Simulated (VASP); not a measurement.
VASP, PAW. Cohesive energy of GeO$_{2}$ (rutile) (static; atoms at Hund's-rule spin).

```tsv
level	cohesive energy (eV/atom)
PBEsol	5.37
```

Q: Estimate the cohesive energy from PBE, LDA.

A: 
The PBE is 4.89 eV/atom and the LDA comes out as 6.16 eV/atom.

Only levels that ran to the end are used. Left out are those held back, those with too coarse a band path, GW runs whose mesh misses a band edge, hybrids' fits of cells that aren't cubic and levels without matching references; a question may draw on a part of the rest.
